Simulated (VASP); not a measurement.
```yaml
crystal:
  lattice:
    - [3.95255, 0.00000, 0.00000]
    - [0.00000, 3.95255, 0.00000]
    - [0.00000, 0.00000, 3.95255]
  atoms:
    - { symbol: Ba, position: [0.00000, 0.00000, 0.00000] }
    - { symbol: Ti, position: [0.50000, 0.50000, 0.50000] }
    - { symbol: O, position: [0.50000, 0.00000, 0.50000] }
    - { symbol: O, position: [0.00000, 0.50000, 0.50000] }
    - { symbol: O, position: [0.50000, 0.50000, 0.00000] }
```

Level of theory: LDA (Ceperley-Alder, Perdew-Zunger), VASP's LDA PAW potentials (set 64) (plane waves; VASP). Numerical set-up: 600 eV cut-off, 8×8×8 Γ-centred mesh, Gaussian smearing of 0.050 eV, potentials Ba_sv Ti_sv O.

Unless said otherwise, spin-orbit coupling is left out, though it shifts the bands of the heavy elements here.

Each row applies one change to this cell, which was relaxed at other settings and keeps the small stress of the first row; at a fixed cut-off the stress holds a Pulay part, so it need not integrate to ΔE exactly. Stress is in GPa, positive when the cell is compressed; gaps are those on the k-mesh, and 0.00 means metallic.

| change | ΔE (meV/atom) | σxx | σyy | σzz | largest shear component, with its sign (GPa) | largest force (eV/Å) | gap (eV) |
|---|---|---|---|---|---|---|---|
| none | 0.0 | -0.38 | -0.38 | -0.38 | 0.00 | 0.000 | 1.73 |
| uniaxial strain of +0.5 % along z | 0.3 | -0.95 | -0.95 | -2.04 | 0.00 | 0.000 | 1.71 |
| uniaxial strain of -0.5 % along z | 0.3 | 0.22 | 0.22 | 1.38 | 0.00 | 0.000 | 1.72 |
| uniaxial strain of +1.0 % along z | 1.3 | -1.51 | -1.51 | -3.62 | 0.00 | 0.000 | 1.69 |
| uniaxial strain of -1.0 % along z | 1.3 | 0.84 | 0.84 | 3.23 | 0.00 | 0.000 | 1.72 |
| uniaxial strain of +1.5 % along z | 2.9 | -2.07 | -2.07 | -5.13 | 0.00 | 0.000 | 1.67 |
| uniaxial strain of -1.5 % along z | 3.1 | 1.47 | 1.47 | 5.17 | 0.00 | 0.000 | 1.72 |
| uniaxial strain of +2.0 % along z | (withheld) | (withheld) | (withheld) | (withheld) | (withheld) | (withheld) | (withheld) |
| uniaxial strain of -2.0 % along z | 5.6 | 2.12 | 2.12 | 7.22 | 0.00 | 0.000 | 1.71 |
| uniaxial strain of +2.5 % along z | (withheld) | (withheld) | (withheld) | (withheld) | (withheld) | (withheld) | (withheld) |
| uniaxial strain of -2.5 % along z | 8.9 | 2.79 | 2.79 | 9.36 | 0.00 | 0.000 | 1.71 |
| uniaxial strain of +3.0 % along z | 10.8 | -3.63 | -3.63 | -9.20 | 0.00 | 0.000 | 1.61 |
| uniaxial strain of -3.0 % along z | 13.1 | 3.48 | 3.48 | 11.62 | 0.00 | 0.000 | 1.70 |

### Question
Some entries are withheld; supply them.

### Answer

- uniaxial strain of +2.5 % along z, ΔE (meV/atom): 7.6
- uniaxial strain of +2.5 % along z, σxx: -3.12
- uniaxial strain of +2.5 % along z, σyy: -3.12
- uniaxial strain of +2.5 % along z, σzz: -7.92
- uniaxial strain of +2.5 % along z, largest shear component, with its sign (GPa): 0.00
- uniaxial strain of +2.5 % along z, largest force (eV/Å): 0.000
- uniaxial strain of +2.5 % along z, gap (eV): 1.63
- uniaxial strain of +2.0 % along z, ΔE (meV/atom): 5.0
- uniaxial strain of +2.0 % along z, σxx: -2.60
- uniaxial strain of +2.0 % along z, σyy: -2.60
- uniaxial strain of +2.0 % along z, σzz: -6.56
- uniaxial strain of +2.0 % along z, largest shear component, with its sign (GPa): 0.00
- uniaxial strain of +2.0 % along z, largest force (eV/Å): 0.000
- uniaxial strain of +2.0 % along z, gap (eV): 1.65

Failed runs are left out, and for metals the shear rows, which the mesh's noise covers.

The compound is BaTiO3 in the cubic perovskite structure, the ideal cubic form; the compound distorts at low or room temperature.
